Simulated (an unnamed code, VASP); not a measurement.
# Cross-check of Ta between VASP and the unnamed code

One calculation is typed for both programs; each brings its own data sets. How far apart do they land? The cell is taken from a series of runs on this material, whose earlier steps may have relaxed, scaled, displaced or heated it; both programs get it as it stands.

Method: plane waves, with VASP 6.6.1 beside it; PBEsol, in the unnamed code.

It derives from a form of Ta that is not the one taken at ambient conditions.

### Step 1. Starting point

The cell holds 3 atoms: 3 Ta. Cell: a = 3.233 Å, b = 3.233 Å, c = 30.400 Å, α = 90.0°, β = 90.0°, γ = 90.0°. It derives from Ta. Vacuum lies along c.

As a file:

```xyz
3
Lattice="3.2330 0.0000 0.0000 0.0000 3.2330 0.0000 0.0000 0.0000 30.4000" Properties=species:S:1:pos:R:3
Ta    0.0000    0.0000    6.6985
Ta    1.6165    1.6165    8.1500
Ta    0.0000    0.0000    9.6015
```

### Step 2. VASP: zone-centre phonons, PBEsol

Second derivatives magnify differences that forces hide, and they need a tight electronic threshold.

Lines of VASP's logs that name or quote its potential files are left out.

Contents of INCAR:

```
SYSTEM = Ta
PREC = Accurate
ENCUT = 500
EDIFF = 1E-08
NELM = 120
ISMEAR = 1
SIGMA = 0.2
LREAL = .FALSE.
ALGO = Normal
GGA = PS
NBANDS = 22
LASPH = .TRUE.
LORBIT = 11
LWAVE = .FALSE.
LCHARG = .FALSE.
ISIF = 2
IBRION = 8
GGA_COMPAT = .FALSE.
NELMDL = -8
KPAR = 2
```

Contents of POSCAR:

```
Ta
1.0
    3.2330335482      0.0000000000      0.0000000000
    0.0000000000      3.2330335482      0.0000000000
    0.0000000000      0.0000000000     30.4000004000
Ta
3
Direct
    0.0000000000      0.0000000000      0.2203456539
    0.5000000000      0.5000000000      0.2680921017
    0.0000000000      0.0000000000      0.3158385495
```

Contents of KPOINTS:

```
Automatic mesh
0
Gamma
16 16 1
0 0 0
```

Potentials, in the order of the species: Ta_pv (PBE family, release 64).

Command:

```
mpirun -np 2 vasp_std
```

Numbers of over 12 decimals in the logs are rounded to 6 here.

What it wrote:

```text
[banner, memory and clock lines left out]
running    2 mpi-ranks, on    1 nodes
 distrk:  each k-point on    1 cores,    2 groups
 distr:  one band on    1 cores,    1 groups

 POSCAR found type information on POSCAR Ta
 POSCAR found :  1 types and       3 ions
|                                                                             |
|               ----> ADVICE to this user running VASP <----                  |
|                                                                             |
|     You enforced a specific xc type in the INCAR file but a different       |
|     [... a line on the potential file left out ...]
|     I HOPE YOU KNOW WHAT YOU ARE DOING!                                     |
|                                                                             |

 LDA part: xc-table for (Slater+PW92), standard interpolation
 POSCAR, INCAR and KPOINTS ok, starting setup
 FFT: planning ... GRIDC
 FFT: planning ... GRID_SOFT
 FFT: planning ... GRID
 WAVECAR not read
 entering main loop
       N       E                     dE             d eps       ncg     rms          rms(c)
DAV:   1     0.178845046256E+03    0.17885E+03   -0.17287E+04  2988   0.109E+03
DAV:   2    -0.263828911414E+02   -0.20523E+03   -0.19562E+03  2438   0.268E+02
DAV:   3    -0.380006772305E+02   -0.11618E+02   -0.10947E+02  2362   0.547E+01
DAV:   4    -0.385077163953E+02   -0.50704E+00   -0.49633E+00  2758   0.105E+01
DAV:   5    -0.385207359599E+02   -0.13020E-01   -0.13006E-01  2514   0.153E+00
DAV:   6    -0.385211253707E+02   -0.38941E-03   -0.38926E-03  2832   0.253E-01
DAV:   7    -0.385211389603E+02   -0.13590E-04   -0.13589E-04  2574   0.381E-02
DAV:   8    -0.385211393707E+02   -0.41045E-06   -0.41062E-06  2856   0.663E-03    0.252E+01
DAV:   9    -0.347873836523E+02    0.37338E+01   -0.23678E+01  2528   0.363E+01    0.131E+01
DAV:  10    -0.343597407069E+02    0.42764E+00   -0.73039E+00  2302   0.182E+01    0.429E+00
DAV:  11    -0.339917285043E+02    0.36801E+00   -0.21134E+00  2510   0.125E+01    0.572E-01
DAV:  12    -0.339990597157E+02   -0.73312E-02   -0.18504E-01  2464   0.255E+00    0.247E-01
DAV:  13    -0.339978002641E+02    0.12595E-02   -0.92849E-03  2520   0.568E-01    0.153E-01
DAV:  14    -0.339982352114E+02   -0.43495E-03   -0.39108E-03  2402   0.322E-01    0.658E-02
[...]
DAV:  23    -0.340025693897E+02   -0.15251E-04   -0.53319E-07  1932   0.191E-03    0.493E-04
DAV:  24    -0.340025750842E+02   -0.56945E-05   -0.19932E-07  2140   0.244E-03    0.316E-04
DAV:  25    -0.340025777269E+02   -0.26427E-05   -0.12030E-07  1908   0.146E-03    0.172E-04
DAV:  26    -0.340025802598E+02   -0.25329E-05   -0.67830E-08  1610   0.983E-04    0.162E-04
DAV:  27    -0.340025809820E+02   -0.72216E-06   -0.20492E-08  1682   0.656E-04    0.585E-05
DAV:  28    -0.340025810561E+02   -0.74142E-07   -0.13680E-09  1472   0.180E-04    0.353E-05
DAV:  29    -0.340025811381E+02   -0.82027E-07   -0.19069E-09  1390   0.152E-04    0.105E-05
DAV:  30    -0.340025811426E+02   -0.44793E-08    0.31013E-11  1290   0.520E-05
   1 F= -.34002581E+02 E0= -.34002196E+02  d E =-.115557E-02
 Linear response reoptimize wavefunctions to high precision
DAV:   1    -0.340025811489E+02   -0.62628E-08   -0.33253E-11  1430   0.314E-05
DAV:   2    -0.340025811489E+02    0.18190E-10    0.14066E-10  1182   0.130E-05
 Linear response DOF=           4
 Linear response progress:
  Degree of freedom:   1/  4
       N       E                     dE             d eps       ncg     rms          rms(c)
RMM:   1    -0.135275071303E+00   -0.13528E+00    0.13766E+01  3652   0.246E+01
RMM:   2    -0.167411613977E+00   -0.32137E-01   -0.42888E-02  5399   0.152E+00    0.132E-01
RMM:   3    -0.167152516813E+00    0.25910E-03   -0.81441E-03  6196   0.395E-01    0.709E-02
RMM:   4    -0.166788070554E+00    0.36445E-03   -0.10948E-03  7031   0.153E-01    0.343E-02
RMM:   5    -0.166765519231E+00    0.22551E-04   -0.25090E-04  6776   0.595E-02    0.446E-02
RMM:   6    -0.166614689137E+00    0.15083E-03   -0.13568E-04  6464   0.404E-02    0.108E-02
RMM:   7    -0.166558581800E+00    0.56107E-04   -0.15933E-05  7004   0.155E-02    0.275E-03
RMM:   8    -0.166553649040E+00    0.49328E-05   -0.22099E-06  6607   0.495E-03    0.107E-03
RMM:   9    -0.166551095199E+00    0.25538E-05   -0.38681E-06  7157   0.237E-03    0.265E-04
RMM:  10    -0.166552386720E+00   -0.12915E-05   -0.13596E-06  7038   0.110E-03    0.160E-04
RMM:  11    -0.166553320920E+00   -0.93420E-06   -0.11405E-06  6383   0.701E-04    0.471E-05
RMM:  12    -0.166553338113E+00   -0.17194E-07   -0.70073E-07  6806   0.407E-04    0.274E-05
RMM:  13    -0.166553415623E+00   -0.77510E-07   -0.70767E-07  7466   0.260E-04    0.159E-05
RMM:  14    -0.166553562324E+00   -0.14670E-06   -0.30224E-07  6252   0.181E-04    0.591E-06
RMM:  15    -0.166553570405E+00   -0.80817E-08   -0.22008E-07  7592   0.122E-04    0.541E-06
RMM:  16    -0.166553591369E+00   -0.20963E-07   -0.19557E-07  7039   0.873E-05    0.431E-06
RMM:  17    -0.166553607361E+00   -0.15993E-07   -0.11140E-07  7146   0.646E-05    0.406E-06
RMM:  18    -0.166553665843E+00   -0.58481E-07   -0.10404E-07  6943   0.578E-05    0.374E-06
RMM:  19    -0.166553644064E+00    0.21778E-07   -0.69409E-08  6099   0.407E-05    0.119E-06
RMM:  20    -0.166553655623E+00   -0.11559E-07   -0.54892E-08  6185   0.296E-05    0.602E-07
[...]
first order change of Fermi-energy   0.11524E-02
 force on displaced ion       1 direction 1 :  -7.491   0.000  -0.012
 Linear response progress:
  Degree of freedom:   2/  4
       N       E                     dE             d eps       ncg     rms          rms(c)
RMM:   1    -0.211299225271E+00   -0.21130E+00    0.13278E+01  2011   0.240E+01
RMM:   2    -0.245386156942E+00   -0.34087E-01   -0.49269E-02  2958   0.158E+00    0.293E-01
RMM:   3    -0.245417220288E+00   -0.31063E-04   -0.78306E-03  3459   0.426E-01    0.184E-01
RMM:   4    -0.246151225661E+00   -0.73401E-03   -0.22363E-03  3533   0.206E-01    0.135E-01
RMM:   5    -0.245264926592E+00    0.88630E-03   -0.13768E-03  3631   0.133E-01    0.470E-02
RMM:   6    -0.244999217150E+00    0.26571E-03   -0.54994E-04  3620   0.876E-02    0.272E-02
RMM:   7    -0.244969464245E+00    0.29753E-04   -0.61553E-05  3571   0.324E-02    0.133E-02
RMM:   8    -0.244969424909E+00    0.39336E-07   -0.27085E-05  3557   0.234E-02    0.298E-03
RMM:   9    -0.244974034159E+00   -0.46093E-05   -0.21073E-06  3638   0.971E-03    0.181E-03
RMM:  10    -0.244980009057E+00   -0.59749E-05   -0.63641E-06  3791   0.508E-03    0.760E-04
RMM:  11    -0.244980745996E+00   -0.73694E-06   -0.19707E-06  3857   0.308E-03    0.528E-04
RMM:  12    -0.244980791237E+00   -0.45242E-07   -0.16937E-06  3823   0.190E-03    0.175E-04
RMM:  13    -0.244982622528E+00   -0.18313E-05   -0.42980E-07  3772   0.129E-03    0.200E-04
RMM:  14    -0.244982517011E+00    0.10552E-06   -0.42892E-07  3683   0.822E-04    0.974E-05
RMM:  15    -0.244982889841E+00   -0.37283E-06   -0.26535E-07  3744   0.603E-04    0.453E-05
RMM:  16    -0.244983200913E+00   -0.31107E-06   -0.30124E-07  3834   0.475E-04    0.299E-05
RMM:  17    -0.244983281830E+00   -0.80917E-07   -0.59551E-08  3734   0.316E-04    0.185E-05
RMM:  18    -0.244983366521E+00   -0.84691E-07   -0.10384E-07  3955   0.246E-04    0.129E-05
RMM:  19    -0.244983411592E+00   -0.45072E-07   -0.42633E-08  3714   0.182E-04    0.146E-05
RMM:  20    -0.244983430581E+00   -0.18989E-07   -0.44164E-08  3959   0.141E-04    0.876E-06
RMM:  21    -0.244983450839E+00   -0.20258E-07   -0.24673E-08  4140   0.112E-04    0.161E-06
RMM:  22    -0.244983455543E+00   -0.47043E-08   -0.19090E-08  3947   0.820E-05    0.270E-06
 first order change of Fermi-energy  -0.59034E+00
 force on displaced ion       1 direction 3 :   0.000   0.000 -11.305
 Linear response progress:
  Degree of freedom:   3/  4
       N       E                     dE             d eps       ncg     rms          rms(c)
RMM:   1    -0.140665485012E+00   -0.14067E+00    0.12863E+01  4117   0.217E+01
RMM:   2    -0.171201312475E+00   -0.30536E-01   -0.39562E-02  5527   0.130E+00    0.146E-01
RMM:   3    -0.171388612554E+00   -0.18730E-03   -0.76889E-03  6397   0.414E-01    0.803E-02
RMM:   4    -0.171239602893E+00    0.14901E-03   -0.91644E-04  6561   0.128E-01    0.231E-02
RMM:   5    -0.171183620168E+00    0.55983E-04   -0.86108E-05  7148   0.344E-02    0.919E-03
RMM:   6    -0.171142963892E+00    0.40656E-04   -0.14658E-05  6325   0.144E-02    0.109E-03
RMM:   7    -0.171143384363E+00   -0.42047E-06   -0.62189E-06  6710   0.517E-03    0.644E-04
RMM:   8    -0.171142475211E+00    0.90915E-06   -0.55260E-06  6720   0.260E-03    0.256E-04
RMM:   9    -0.171142293120E+00    0.18209E-06   -0.38971E-06  6792   0.142E-03    0.111E-04
RMM:  10    -0.171142649255E+00   -0.35614E-06   -0.24048E-06  6750   0.800E-04    0.457E-05
RMM:  11    -0.171142772802E+00   -0.12355E-06   -0.17922E-06  6722   0.491E-04    0.161E-05
RMM:  12    -0.171142804659E+00   -0.31856E-07   -0.11209E-06  7139   0.329E-04    0.113E-05
RMM:  13    -0.171142830887E+00   -0.26229E-07   -0.85861E-07  6544   0.241E-04    0.384E-06
RMM:  14    -0.171142835364E+00   -0.44769E-08   -0.60952E-07  7003   0.165E-04    0.501E-06
RMM:  15    -0.171142836262E+00   -0.89761E-09   -0.42807E-07  6630   0.122E-04    0.765E-06
RMM:  16    -0.171142833339E+00    0.29231E-08   -0.33644E-07  5474   0.926E-05    0.111E-05
RMM:  17    -0.171142833688E+00   -0.34910E-09   -0.23253E-07  3323   0.697E-05    0.130E-05
RMM:  18    -0.171142829672E+00    0.40162E-08   -0.17373E-07  4065   0.532E-05    0.143E-05
RMM:  19    -0.171142828109E+00    0.15629E-08   -0.12723E-07  4705   0.421E-05    0.158E-05
RMM:  20    -0.171142829581E+00   -0.14722E-08   -0.97584E-08  3867   0.340E-05    0.159E-05
 first order change of Fermi-energy  -0.44464E-02
 force on displaced ion       2 direction 1 : -17.620   0.000   0.000
 Linear response progress:
  Degree of freedom:   4/  4
       N       E                     dE             d eps       ncg     rms          rms(c)
RMM:   1    -0.195110894553E+00   -0.19511E+00    0.13661E+01  2747   0.209E+01
RMM:   2    -0.240933030796E+00   -0.45822E-01   -0.43275E-02  3075   0.131E+00    0.352E-01
RMM:   3    -0.257976413251E+00   -0.17043E-01   -0.53380E-02  3518   0.731E-01    0.627E-01
RMM:   4    -0.237909035321E+00    0.20067E-01   -0.24715E-02  3470   0.524E-01    0.164E-01
RMM:   5    -0.237744862951E+00    0.16417E-03   -0.15409E-03  3543   0.189E-01    0.315E-02
RMM:   6    -0.237703350605E+00    0.41512E-04   -0.34196E-04  3357   0.598E-02    0.129E-02
RMM:   7    -0.237651429140E+00    0.51921E-04   -0.62019E-05  3657   0.235E-02    0.373E-03
RMM:   8    -0.237625268781E+00    0.26160E-04   -0.32885E-05  3560   0.938E-03    0.171E-03
RMM:   9    -0.237619385056E+00    0.58837E-05   -0.22271E-05  3360   0.463E-03    0.680E-04
RMM:  10    -0.237613189716E+00    0.61953E-05   -0.12380E-05  3425   0.260E-03    0.474E-04
RMM:  11    -0.237615409835E+00   -0.22201E-05   -0.57478E-06  3403   0.129E-03    0.365E-04
RMM:  12    -0.237614268392E+00    0.11414E-05   -0.25828E-06  3514   0.115E-03    0.256E-04
RMM:  13    -0.237614039783E+00    0.22861E-06   -0.37013E-08  3491   0.613E-04    0.101E-04
RMM:  14    -0.237613986509E+00    0.53275E-07   -0.42201E-07  3379   0.482E-04    0.126E-04
RMM:  15    -0.237613552617E+00    0.43389E-06   -0.31444E-07  3703   0.251E-04    0.711E-05
RMM:  16    -0.237613492654E+00    0.59963E-07   -0.12951E-08  3684   0.203E-04    0.169E-05
RMM:  17    -0.237613512535E+00   -0.19881E-07   -0.45433E-08  3752   0.950E-05    0.226E-05
RMM:  18    -0.237613472930E+00    0.39605E-07    0.53274E-09  3617   0.725E-05    0.744E-06
RMM:  19    -0.237613481511E+00   -0.85814E-08    0.22470E-08  3726   0.381E-05    0.267E-06
 first order change of Fermi-energy  -0.24278E-04
 force on displaced ion       2 direction 3 :   0.000  -0.000 -17.351
 Linear response finished
```

Hardware: 2 MPI ranks of AMD EPYC 7R43 (Zen 3), shared host.

From OUTCAR (step 2):

```text
ion  position               nearest neighbor table
   1  0.000  0.000  0.220-   2 2.71   2 2.71   2 2.71   2 2.71   3 2.90
   2  0.500  0.500  0.268-   1 2.71   3 2.71   1 2.71   3 2.71   1 2.71   3 2.71   1 2.71   3 2.71

  LATTYP: Found a simple tetragonal cell.
 ALAT       =     3.2330335482
 C/A-ratio  =     9.4029337917

 Subroutine GETGRP returns: Found 16 space group operations
 (whereof  8 operations were pure point group operations)

The static configuration has the point symmetry C_4v.
 The point group associated with its full space group is D_4h.

 Found     45 irreducible k-points:

   k-points           NKPTS =     45   k-points in BZ     NKDIM =     45   number of bands    NBANDS=     22

   dimension x,y,z NGX =    24 NGY =   24 NGZ =  224
   dimension x,y,z NGXF=    48 NGYF=   48 NGZF=  448

   ENCUT  =  500.0 eV  36.75 Ry    6.06 a.u.   5.89  5.89 55.43*2*pi/ulx,y,z

   NELECT =      33.0000    total number of electrons

 k-points in reciprocal lattice and weights: Automatic mesh
   0.00000000  0.00000000  0.00000000       0.004
   0.06250000  0.00000000  0.00000000       0.016
   0.12500000  0.00000000  0.00000000       0.016
   0.18750000  0.00000000  0.00000000       0.016
   0.25000000  0.00000000  0.00000000       0.016
   0.31250000  0.00000000  0.00000000       0.016
   0.37500000  0.00000000  0.00000000       0.016
   0.43750000  0.00000000  0.00000000       0.016
   0.50000000  0.00000000  0.00000000       0.008
[...]
0.50000000  0.43750000  0.00000000       0.016
   0.50000000  0.50000000  0.00000000       0.004

 average (electrostatic) potential at core
       1 -44.5761       2 -43.4926       3 -44.5761

  Total        0.0937897      0.0937897      0.0542263      0.0000000     -0.0000000      0.0000000
  in kB        0.4729025      0.4729025      0.2734175      0.0000000     -0.0000000      0.0000000
  external PRESSURE =       0.4064075 kB  Pullay stress =       0.0000000 kB

  energy-cutoff  :      500.00
  volume of cell :      317.76
      direct lattice vectors                 reciprocal lattice vectors
     3.233033548  0.000000000  0.000000000     0.309307029  0.000000000  0.000000000
     0.000000000  3.233033548  0.000000000     0.000000000  0.309307029  0.000000000
     0.000000000  0.000000000 30.400000400     0.000000000  0.000000000  0.032894736

 POSITION                                       TOTAL-FORCE (eV/Angst)
 -----------------------------------------------------------------------------------
      0.00000      0.00000      6.69851        -0.000000      0.000000     -0.025053
      1.61652      1.61652      8.15000         0.000000      0.000000      0.000000
      0.00000      0.00000      9.60149        -0.000000      0.000000      0.025053
 -----------------------------------------------------------------------------------
    total drift:                                0.000000     -0.000000     -0.000008

 Eigenvectors and eigenvalues of the dynamical matrix
 ----------------------------------------------------

   1 f  =    5.974558 THz    37.539252 2PiTHz  199.289789 cm-1    24.708774 meV
             X         Y         Z           dx          dy          dz
      0.000000  0.000000  6.698508    -0.006395    0.408161    0.000000
      1.616517  1.616517  8.150000     0.012793   -0.816433   -0.000000
      0.000000  0.000000  9.601492    -0.006395    0.408161    0.000000

   2 f  =    5.974558 THz    37.539252 2PiTHz  199.289789 cm-1    24.708774 meV
             X         Y         Z           dx          dy          dz
      0.000000  0.000000  6.698508    -0.408161   -0.006395    0.000000
      1.616517  1.616517  8.150000     0.816433    0.012793   -0.000000
      0.000000  0.000000  9.601492    -0.408161   -0.006395    0.000000

   3 f  =    5.928240 THz    37.248230 2PiTHz  197.744798 cm-1    24.517219 meV
             X         Y         Z           dx          dy          dz
      0.000000  0.000000  6.698508    -0.000000    0.000000   -0.408135
      1.616517  1.616517  8.150000     0.000000   -0.000000    0.816609
      0.000000  0.000000  9.601492    -0.000000    0.000000   -0.408135

   4 f  =    4.339342 THz    27.264893 2PiTHz  144.744885 cm-1    17.946070 meV
             X         Y         Z           dx          dy          dz
      0.000000  0.000000  6.698508    -0.000000   -0.000000   -0.707107
      1.616517  1.616517  8.150000     0.000000    0.000000   -0.000000
      0.000000  0.000000  9.601492     0.000000    0.000000    0.707107

   5 f  =    2.887773 THz    18.144413 2PiTHz   96.325742 cm-1    11.942865 meV
             X         Y         Z           dx          dy          dz
      0.000000  0.000000  6.698508    -0.540346    0.456099    0.000000
      1.616517  1.616517  8.150000     0.000000   -0.000000   -0.000000
      0.000000  0.000000  9.601492     0.540346   -0.456099   -0.000000

   6 f  =    2.887773 THz    18.144413 2PiTHz   96.325742 cm-1    11.942865 meV
             X         Y         Z           dx          dy          dz
      0.000000  0.000000  6.698508    -0.456099   -0.540346    0.000000
      1.616517  1.616517  8.150000     0.000000   -0.000000   -0.000000
      0.000000  0.000000  9.601492     0.456099    0.540346   -0.000000

   7 f/i=    0.000381 THz     0.002395 2PiTHz    0.012715 cm-1     0.001576 meV
             X         Y         Z           dx          dy          dz
      0.000000  0.000000  6.698508    -0.492720    0.300982    0.000000
      1.616517  1.616517  8.150000    -0.492654    0.300941    0.000000
      0.000000  0.000000  9.601492    -0.492720    0.300982    0.000000

   8 f/i=    0.000381 THz     0.002395 2PiTHz    0.012715 cm-1     0.001576 meV
             X         Y         Z           dx          dy          dz
      0.000000  0.000000  6.698508     0.300982    0.492720   -0.000000
      1.616517  1.616517  8.150000     0.300941    0.492654   -0.000000
      0.000000  0.000000  9.601492     0.300982    0.492720   -0.000000

   9 f/i=    0.001158 THz     0.007279 2PiTHz    0.038641 cm-1     0.004791 meV
             X         Y         Z           dx          dy          dz
      0.000000  0.000000  6.698508    -0.000000   -0.000000   -0.577430
      1.616517  1.616517  8.150000    -0.000000   -0.000000   -0.577191
      0.000000  0.000000  9.601492    -0.000000   -0.000000   -0.577430

 ELASTIC MODULI CONTR FROM IONIC RELAXATION (kBar)
 Direction    XX          YY          ZZ          XY          YZ          ZX
 --------------------------------------------------------------------------------
 XX        -169.8591   -169.8591   -224.7768      0.0000     -0.0000     -0.0000
 YY        -169.8591   -169.8591   -224.7768      0.0000     -0.0000     -0.0000
 ZZ        -224.7768   -224.7768   -297.4501      0.0000     -0.0000     -0.0000
 XY           0.0000      0.0000      0.0000      0.0000      0.0000      0.0000
 YZ          -0.0000     -0.0000     -0.0000      0.0000   -175.2881     -0.0000
 ZX          -0.0000     -0.0000     -0.0000      0.0000     -0.0000    -82.3260
 --------------------------------------------------------------------------------
```

[end of part 1 of 2]

[Lines on the potential files, build, host, timing and source positions are cut from VASP's logs without a mark.]

[Logs are printed without paths, hosts, clocks, repeated set-up lines and the standing remarks that a program may print on its own settings, such as how far it seeks lower states.]

[Hosts, paths, dates, database ids (printed as entryN), source tags and the programs' standing remarks are cut or masked in the printed files.]

[VASP runs that did not converge can be left out without a line of their own.]
